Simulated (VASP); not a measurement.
# CuB12 (Pm-3m) in VASP: a series of runs

One crystal, CuB12, is run at these levels: PBE; tasks: relaxation of cell and atoms, single point.

Everything below comes from runs of VASP 6.6.1. Logs are shortened: lines on timing, memory, paths and dates and some standing lists are left out, and cuts for length are marked.

## (1) The cell of the first run

Symmetry: Pm-3m, No. 221, cubic system. The conventional cell has a = 4.986 Å, b = 4.986 Å, c = 4.986 Å, α = 90.00°, β = 90.00°, γ = 90.00°. Cu (site symmetry m-3m) has 6 B at 1.75 Å as nearest neighbours. B (site symmetry 4mm) has 5 B at 1.95 to 2.23 Å as nearest neighbours. Around B (site symmetry 4mm) lie 1 B at 1.48 Å.

The cell was built by a generator and needn't be a form met in nature.

## (2) Relaxation of cell and atoms, PBE (random cell by space group and Wyckoff sites (Pm-3m, No. 221))

Contents of INCAR:

```
SYSTEM = CuB12
PREC = Accurate
ENCUT = 600
EDIFF = 1E-6
ISMEAR = 0
SIGMA = 0.1
LREAL = .False.
LASPH = .True.
NELM = 60
ALGO = Fast
ISIF = 3
LWAVE = .False.
LCHARG = .False.
GGA = PE
IBRION = 2
NSW = 100
EDIFFG = -0.01
```

Contents of KPOINTS:

```
regular mesh
0
Gamma
  8 8 8
  0 0 0
```

Contents of POSCAR:

```
CuB12
1.0
    4.9863190211      0.0000000000      0.0000000000
    0.0000000000      4.9863190211      0.0000000000
    0.0000000000      0.0000000000      4.9863190211
Cu B
1 12
Direct
    0.5000000000      0.5000000000      0.5000000000
    0.2759538743      0.0000000000      0.0000000000
    0.7240461257      0.0000000000      0.0000000000
    0.0000000000      0.2759538743      0.0000000000
    0.0000000000      0.7240461257      0.0000000000
    0.0000000000      0.0000000000      0.2759538743
    0.0000000000      0.0000000000      0.7240461257
    0.1486742283      0.5000000000      0.5000000000
    0.8513257717      0.5000000000      0.5000000000
    0.5000000000      0.1486742283      0.5000000000
    0.5000000000      0.8513257717      0.5000000000
    0.5000000000      0.5000000000      0.1486742283
    0.5000000000      0.5000000000      0.8513257717
```

Potentials or basis: VASP PAW PBE potentials, release 64 (Cu, B).

Command:

```sh
> cat potpaw_PBE.64/Cu/POTCAR potpaw_PBE.64/B/POTCAR > POTCAR
> mpirun -np 1 vasp_std > vasp.out
```

OUTCAR:

```text
SYSTEM = CuB12
   PREC = Accurate
   ENCUT = 600
   EDIFF = 1E-6
   ISMEAR = 0
   LREAL = .False.
   LASPH = .True.
   NELM = 60
   ISIF = 3
   GGA = PE
   IBRION = 2
   NSW = 100
   EDIFFG = -0.01

 ion  position               nearest neighbor table
   1  0.500  0.500  0.500-   8 1.75   9 1.75  10 1.75  11 1.75  12 1.75  13 1.75
   2  0.276  0.000  0.000-   4 1.95   5 1.95   6 1.95   7 1.95
   3  0.724  0.000  0.000-   4 1.95   5 1.95   6 1.95   7 1.95
   4  0.000  0.276  0.000-   2 1.95   3 1.95   6 1.95   7 1.95
   5  0.000  0.724  0.000-   2 1.95   3 1.95   6 1.95   7 1.95
   6  0.000  0.000  0.276-   2 1.95   3 1.95   4 1.95   5 1.95
   7  0.000  0.000  0.724-   2 1.95   3 1.95   4 1.95   5 1.95
   8  0.149  0.500  0.500-   9 1.48   1 1.75
   9  0.851  0.500  0.500-   8 1.48   1 1.75
  10  0.500  0.149  0.500-  11 1.48   1 1.75
  11  0.500  0.851  0.500-  10 1.48   1 1.75
  12  0.500  0.500  0.149-  13 1.48   1 1.75
  13  0.500  0.500  0.851-  12 1.48   1 1.75

  LATTYP: Found a simple cubic cell.
 ALAT       =     4.9863190211

  Lattice vectors:

 A1 = (   4.9863190211,   0.0000000000,   0.0000000000)
 A2 = (   0.0000000000,   4.9863190211,   0.0000000000)
 A3 = (   0.0000000000,   0.0000000000,   4.9863190211)

Analysis of symmetry for initial positions (statically):
=====================================================================
 Subroutine PRICEL returns:
 Original cell was already a primitive cell.

 Routine SETGRP: Setting up the symmetry group for a
 simple cubic supercell.

 Subroutine GETGRP returns: Found 48 space group operations
 (whereof 48 operations were pure point group operations)
 out of a pool of 48 trial point group operations.

The static configuration has the point symmetry O_h .

Analysis of symmetry for dynamics (positions and initial velocities):
=====================================================================
 Subroutine PRICEL returns:
 Original cell was already a primitive cell.

 Routine SETGRP: Setting up the symmetry group for a
 simple cubic supercell.

 Subroutine GETGRP returns: Found 48 space group operations
 (whereof 48 operations were pure point group operations)
 out of a pool of 48 trial point group operations.

The dynamic configuration has the point symmetry O_h .

 Subroutine INISYM returns: Found 48 space group operations
 (whereof 48 operations are pure point group operations),
 and found     1 'primitive' translations

----------------------------------------------------------------------------------------

                                     Primitive cell

  volume of cell :     123.9767

  direct lattice vectors                    reciprocal lattice vectors
     4.986319021  0.000000000  0.000000000     0.200548741  0.000000000  0.000000000
     0.000000000  4.986319021  0.000000000     0.000000000  0.200548741  0.000000000
     0.000000000  0.000000000  4.986319021     0.000000000  0.000000000  0.200548741

  length of vectors
     4.986319021  4.986319021  4.986319021     0.200548741  0.200548741  0.200548741

  position of ions in fractional coordinates (direct lattice)
     0.500000000  0.500000000  0.500000000
     0.275953874  0.000000000  0.000000000
     0.724046126  0.000000000  0.000000000
     0.000000000  0.275953874  0.000000000
     0.000000000  0.724046126  0.000000000
     0.000000000  0.000000000  0.275953874
     0.000000000  0.000000000  0.724046126
     0.148674228  0.500000000  0.500000000
     0.851325772  0.500000000  0.500000000
     0.500000000  0.148674228  0.500000000
     0.500000000  0.851325772  0.500000000
     0.500000000  0.500000000  0.148674228
     0.500000000  0.500000000  0.851325772

  ion indices of the primitive-cell ions
   primitive index   ion index
                 1           1
                 2           2
                 3           3
                 4           4
                 5           5
                 6           6
                 7           7
                 8           8
                 9           9
                10          10
                11          11
                12          12
[... 21 lines left out ...]
     0.000000000  0.000000000  0.000000000

 Subroutine IBZKPT returns following result:
 ===========================================

 Found     35 irreducible k-points:

 Following reciprocal coordinates:
            Coordinates               Weight
  0.000000  0.000000  0.000000      1.000000
  0.125000  0.000000  0.000000      6.000000
  0.250000  0.000000  0.000000      6.000000
  0.375000  0.000000  0.000000      6.000000
  0.500000  0.000000  0.000000      3.000000
  0.125000  0.125000  0.000000     12.000000
[... 16 lines left out ...]
  0.375000  0.375000  0.125000     24.000000
  0.500000  0.375000  0.125000     24.000000
 [... further k-points ...]
   k-points           NKPTS =     35   k-points in BZ     NKDIM =     35   number of bands    NBANDS=     30
[... 17 lines left out ...]
   EDIFF  = 0.1E-05   stopping-criterion for ELM
   LREAL  =      F    real-space projection
   EDIFFG = -.1E-01   stopping-criterion for IOM
   NSW    =    100    number of steps for IOM
   IBRION =      2    ionic relax: 0-MD 1-quasi-New 2-CG
   NFREE  =      1    steps in history (QN), initial steepest desc. (CG)
   ISIF   =      3    stress and relaxation
   ISYM   =      2    0-nonsym 1-usesym 2-fastsym
   POTIM  = 0.5000    time-step for ionic-motion
   TEBEG  =    0.0;   TEEND  =   0.0 temperature during run
   PSTRESS=    0.0 pullay stress
   NELECT =      47.0000    total number of electrons
   NUPDOWN=      -1.0000    fix difference up-down
   EMIN   =  10.00;   EMAX   =-10.00  energy-range for DOS
   EFERMI =   0.00;   METHOD = LEGACY
   ISMEAR =     0;   SIGMA  =   0.10  broadening in eV -4-tet -1-fermi 0-gaus
   EFERMI_NEDOS =   21; number of points for ismear=-14 and -15
   IALGO  =     68    algorithm
   IMIX   =      4    mixing-type and parameters
     AMIX     =   0.40;   BMIX     =  1.00
     AMIX_MAG =   1.60;   BMIX_MAG =  1.00
  volume/ion in A,a.u.               =       9.54        64.36
  Fermi-wavevector in a.u.,A,eV,Ry     =   1.184843  2.239028 19.100571  1.403852
  Thomas-Fermi vector in A             =   2.321049
   LORBIT       =      0    0 simple, 1 ext, 2 COOP (PROOUT), +10 PAW based schemes
   GGA     = PE    functional components
   LHFCALC =     F    Hartree Fock is set to
   AEXX    =    0.0000 exact exchange contribution
   IVDW    =     0    specifies the selected vdW correction
   LEPSILON=     F    determine dielectric tensor
   LRPA    =     F    only Hartree local field effects (RPA)
 conjugate gradient relaxation of ions
 non-spin polarized calculation
 RMM-DIIS sequential band-by-band and
 Gauss-broadening in eV      SIGMA  =   0.10
  energy-cutoff  :      600.00
  volume of cell :      123.98
 maximum number of plane-waves:      4224
 NGX is ok and might be reduce to    40
   NGX = 19   NGY = 19   NGZ = 19

--------------------------------------- Ionic step        1  -------------------------------------------

 number of electron      47.0000016 magnetization

 Free energy of the ion-electron system (eV)
  ---------------------------------------------------
  ext. energy  EPLUGINS =         0.00000000
  ---------------------------------------------------
  free energy    TOTEN  =       -62.88114557 eV

  energy without entropy =      -62.86391606  energy(sigma->0) =      -62.87253082

------------------------ aborting loop because EDIFF is reached ----------------------------------------

  FORCE on cell =-STRESS in cart. coord.  units (eV):
  Direction    XX          YY          ZZ          XY          YZ          ZX
  --------------------------------------------------------------------------------------
  -------------------------------------------------------------------------------------
  Total       -0.0863367     -0.0863367     -0.0863367     -0.0000000     -0.0000000      0.0000000
  in kB       -1.1157470     -1.1157470     -1.1157470     -0.0000000     -0.0000000      0.0000000
  external PRESSURE =      -1.1157470 kB  Pullay stress =       0.0000000 kB
[... 122 lines left out ...]
  FREE ENERGIE OF THE ION-ELECTRON SYSTEM (eV)
  ---------------------------------------------------
  free  energy   TOTEN  =       -62.9108175826 eV

  energy  without entropy=      -62.8981885805  energy(sigma->0) =      -62.90450308

[... ionic steps 4 to 11 ...]

--------------------------------------- Ionic step       12  -------------------------------------------

 number of electron      47.0000010 magnetization

------------------------ aborting loop because EDIFF is reached ----------------------------------------
[... 89 lines left out ...]
--------------------------------------- Ionic step       14  -------------------------------------------

 number of electron      47.0000010 magnetization

 Free energy of the ion-electron system (eV)
  ---------------------------------------------------
  ext. energy  EPLUGINS =         0.00000000
  ---------------------------------------------------
  free energy    TOTEN  =       -62.92405045 eV

  energy without entropy =      -62.91085450  energy(sigma->0) =      -62.91745247

 E-fermi :   4.9419     XC(G=0): -10.8656

 val. band max:        4.9419105102   @ k =   0.5000   0.5000   0.5000
 cond. band min:       4.9854127783   @ k =   0.5000   0.3750   0.1250
 fundamental gap:      0.0435022681
 Fermi energy:         4.9419421416

 k-point     1 :       0.0000    0.0000    0.0000
  band No.  band energies     occupation
      1      -9.2731      2.00000
      2      -6.7117      2.00000
      3      -4.6039      2.00000
      4      -4.6039      2.00000
      5      -3.1960      2.00000
      6      -3.1960      2.00000
[... 781 lines left out ...]
     29       6.6126      0.00000
     30       7.6502      0.00000

 [... further k-points ...]

------------------------ aborting loop because EDIFF is reached ----------------------------------------

  FORCE on cell =-STRESS in cart. coord.  units (eV):
  Direction    XX          YY          ZZ          XY          YZ          ZX
  --------------------------------------------------------------------------------------
  -------------------------------------------------------------------------------------
  Total       -0.0212419     -0.0212419     -0.0212419     -0.0000000     -0.0000000      0.0000000
  in kB       -0.2704063     -0.2704063     -0.2704063     -0.0000000     -0.0000000      0.0000000
  external PRESSURE =      -0.2704063 kB  Pullay stress =       0.0000000 kB
[... 28 lines left out ...]
  FREE ENERGIE OF THE ION-ELECTRON SYSTEM (eV)
  ---------------------------------------------------
  free  energy   TOTEN  =       -62.9240504496 eV

  energy  without entropy=      -62.9108544995  energy(sigma->0) =      -62.91745247

 reached required accuracy - stopping structural energy minimisation
```

Run time: 12 min. Hardware: 1 thread of Intel Xeon Platinum 8488C (Sapphire Rapids), shared host; peak memory 0.33 GiB.

Results:

| Item | Value |
| --- | --- |
| Free energy | -62.9241 eV |
| Relaxed volume | 9.68 Å³/atom |
| Relaxed cell | a = 5.011 Å, b = 5.011 Å, c = 5.011 Å, α = 90.00°, β = 90.00°, γ = 90.00° |
| Space group after relaxing (to 0.05 Å) | Pm-3m (No. 221) |
| Energy gained by relaxing | 3.3 meV/atom |
| Ionic steps | 14 |
| Pressure after relaxing | 0.0 GPa |
| Band gap on the k mesh | none (metal or under the smearing width) |

Step by step:
| step | energy change (eV) | largest force (eV/Å) | pressure (GPa) | volume (Å³) |
| --- | --- | --- | --- | --- |
| 1 | 0.0000 | 0.2774 | -0.11 | 123.98 |
| 2 | -0.0187 | 0.1868 | 0.55 | 123.86 |
| 3 | -0.0297 | 0.0287 | 1.77 | 123.70 |
| 4 | -0.0404 | 0.0185 | 0.70 | 124.93 |
| 5 | -0.0428 | 0.0276 | -0.15 | 125.98 |
| 6 | -0.0428 | 0.0260 | -0.07 | 125.91 |
| 7 | -0.0427 | 0.0777 | -0.09 | 125.92 |
| 8 | -0.0429 | 0.0127 | -0.10 | 125.92 |
| 9 | -0.0429 | 0.0105 | 0.08 | 125.85 |
| 10 | -0.0429 | 0.0109 | 0.00 | 125.86 |
| 11 | -0.0429 | 0.0109 | 0.06 | 125.86 |
| 12 | -0.0429 | 0.0108 | -0.01 | 125.86 |
| 13 | -0.0429 | 0.0265 | 0.04 | 125.86 |
| 14 | -0.0429 | 0.0017 | -0.03 | 125.86 |

Final structure:
```yaml
crystal:
  lattice:
    - [5.01144, 0.00000, 0.00000]
    - [0.00000, 5.01144, 0.00000]
    - [0.00000, 0.00000, 5.01144]
  atoms:
    - { symbol: Cu, position: [0.50000, 0.50000, 0.50000] }
    - { symbol: B, position: [0.26605, 0.00000, 0.00000] }
    - { symbol: B, position: [0.73395, 0.00000, 0.00000] }
    - { symbol: B, position: [0.00000, 0.26605, 0.00000] }
    - { symbol: B, position: [0.00000, 0.73395, 0.00000] }
    - { symbol: B, position: [0.00000, 0.00000, 0.26605] }
    - { symbol: B, position: [0.00000, 0.00000, 0.73395] }
    - { symbol: B, position: [0.14867, 0.50000, 0.50000] }
    - { symbol: B, position: [0.85133, 0.50000, 0.50000] }
    - { symbol: B, position: [0.50000, 0.14867, 0.50000] }
    - { symbol: B, position: [0.50000, 0.85133, 0.50000] }
    - { symbol: B, position: [0.50000, 0.50000, 0.14867] }
    - { symbol: B, position: [0.50000, 0.50000, 0.85133] }
```

## (3) Single point, PBE (random cell by space group and Wyckoff sites (Pm-3m, No. 221))

Contents of INCAR:

```
SYSTEM = CuB12
ALGO = Normal
EDIFF = 1E-7
ENCUT = 520
GGA = PE
ISIF = 2
ISMEAR = 0
LASPH = .True.
LCHARG = .True.
LELF = .True.
LREAL = .False.
LVHAR = .True.
LWAVE = .False.
NBANDS = 36
NELM = 80
PREC = Accurate
SIGMA = 0.1
```

Contents of KPOINTS:

```
k-points
0
Gamma
  4 4 4
  0 0 0
```

Contents of POSCAR:

```
CuB12
1.0
    4.5109086700      0.0000000000      0.0000000000
    0.0000000000      4.5109086700      0.0000000000
    0.0000000000      0.0000000000      4.5109086700
Cu B
1 12
Direct
    0.5000000000      0.5000000000      0.5000000000
    0.3471290600      0.0000000000      0.0000000000
    0.6528709400      0.0000000000      0.0000000000
    0.0000000000      0.3471290600      0.0000000000
    0.0000000000      0.6528709400      0.0000000000
    0.0000000000      0.0000000000      0.3471290600
    0.0000000000      0.0000000000      0.6528709400
    0.1585141600      0.5000000000      0.5000000000
    0.8414858400      0.5000000000      0.5000000000
    0.5000000000      0.1585141600      0.5000000000
    0.5000000000      0.8414858400      0.5000000000
    0.5000000000      0.5000000000      0.1585141600
    0.5000000000      0.5000000000      0.8414858400
```

Potentials or basis: VASP PAW PBE potentials, release 64 (Cu, B).

Command:

```sh
> cat potpaw_PBE.64/Cu/POTCAR potpaw_PBE.64/B/POTCAR > POTCAR
> mpirun -np 1 vasp_std > vasp.out
```

Wall time 35 s (1 thread of Intel Xeon Platinum 8488C (Sapphire Rapids), shared host); peak memory 0.2 GiB.

Results (log left out):

| Item | Value |
| --- | --- |
| Free energy | -48.8180 eV |
| Pressure | 105.7 GPa |
| Largest force | 12.531 eV/Å |
| Band gap on the k mesh | none (metal or under the smearing width) |

Forces in eV/Å, atoms in the order of the input:
```
Cu    0.000   0.000   0.000
B   -12.531   0.000   0.000
B    12.531   0.000   0.000
B     0.000 -12.531   0.000
B     0.000  12.531   0.000
B     0.000   0.000 -12.531
B     0.000   0.000  12.531
B    -7.677   0.000   0.000
B     7.677   0.000   0.000
B     0.000  -7.677   0.000
B     0.000   7.677   0.000
B     0.000   0.000  -7.677
B     0.000   0.000   7.677
```

Levels at points of the mesh, in eV from the Fermi level:
```csv
k point,band 21,band 22,band 23,band 24,band 25,band 26
"(0.00, 0.00, 0.00)",-4.09,-4.09,-1.02,-1.02,-1.02,1.93
"(0.50, 0.00, 0.00)",-2.94,-1.60,-1.60,0.14,0.42,0.45
"(0.50, 0.50, 0.00)",-2.47,-0.62,-0.24,0.02,0.28,0.39
"(0.50, 0.50, 0.50)",-0.33,-0.33,0.04,0.04,0.04,0.21
```

Caveat: the pressure on the cell as given is tens of GPa; forces of over 1 eV/Å show positions far from the minimum, so gaps and moduli don't describe the material at rest.

## (4) Single point, PBE (random cell by space group and Wyckoff sites (Pm-3m, No. 221))

Contents of INCAR:

```
SYSTEM = CuB12
ALGO     = Normal         ! electronic algorithm
EDIFF    = 1E-6           ! SCF threshold, eV
ENCUT    = 520            ! plane-wave cutoff, eV
GGA      = PE             ! functional
ISIF     = 2              ! what is computed and relaxed
ISMEAR   = 0              ! smearing method
LASPH    = .True.         ! aspherical terms in the spheres
LCHARG   = .False.        ! write CHGCAR
LREAL    = .False.        ! projectors in reciprocal space
LWAVE    = .False.        ! write WAVECAR
NBANDS   = 36             ! bands
NELM     = 100            ! most SCF steps
PREC     = Accurate       ! precision mode
SIGMA    = 0.1            ! smearing width, eV
```

KPOINTS is that of step 3.

Contents of POSCAR:

```
CuB12
1.0
    4.9863190211      0.0000000000      0.0000000000
    0.0000000000      4.9863190211      0.0000000000
    0.0000000000      0.0000000000      4.9863190211
Cu B
1 12
Direct
    0.5000000000      0.5000000000      0.5000000000
    0.2759538743      0.0000000000      0.0000000000
    0.7240461257      0.0000000000      0.0000000000
    0.0000000000      0.2759538743      0.0000000000
    0.0000000000      0.7240461257      0.0000000000
    0.0000000000      0.0000000000      0.2759538743
    0.0000000000      0.0000000000      0.7240461257
    0.1486742283      0.5000000000      0.5000000000
    0.8513257717      0.5000000000      0.5000000000
    0.5000000000      0.1486742283      0.5000000000
    0.5000000000      0.8513257717      0.5000000000
    0.5000000000      0.5000000000      0.1486742283
    0.5000000000      0.5000000000      0.8513257717
```

Command:

```sh
> cat potpaw_PBE.64/Cu/POTCAR potpaw_PBE.64/B/POTCAR > POTCAR
> mpirun -np 1 vasp_std > vasp.out
```

It took 46 s on 1 thread of Intel Xeon Platinum 8488C (Sapphire Rapids), shared host; peak memory 0.23 GiB.

The run converged. Its results:

| Property | Result |
| --- | --- |
| Free energy | -62.9009 eV |
| Pressure | 0.1 GPa |
| Largest force | 0.052 eV/Å |
| Band gap on the k mesh | none (metal or under the smearing width) |

Forces on the atoms (eV/Å):
```
Cu   0.000  0.000  0.000
B   -0.002  0.000  0.000
B    0.002  0.000  0.000
B    0.000 -0.002  0.000
B    0.000  0.002  0.000
B    0.000  0.000 -0.002
B    0.000  0.000  0.002
B    0.052  0.000  0.000
B   -0.052  0.000  0.000
B    0.000  0.052  0.000
B    0.000 -0.052  0.000
B    0.000  0.000  0.052
B    0.000  0.000 -0.052
```

Levels at points of the mesh, in eV from the Fermi level:
| k point | band 20 | band 21 | band 22 | band 23 | band 24 | band 25 | band 26 | band 27 |
| --- | --- | --- | --- | --- | --- | --- | --- | --- |
| (0.00, 0.00, 0.00) | -2.16 | -2.16 | -2.16 | -2.03 | -2.03 | -2.03 | 1.12 | 1.12 |
| (0.50, 0.00, 0.00) | -2.66 | -2.07 | -1.86 | -1.55 | -1.55 | 0.83 | 1.26 | 1.46 |
| (0.50, 0.50, 0.00) | -2.36 | -2.36 | -1.65 | 0.15 | 0.21 | 1.22 | 1.22 | 1.55 |
| (0.50, 0.50, 0.50) | -1.47 | -1.47 | -1.47 | 0.47 | 0.47 | 0.47 | 0.69 | 0.69 |
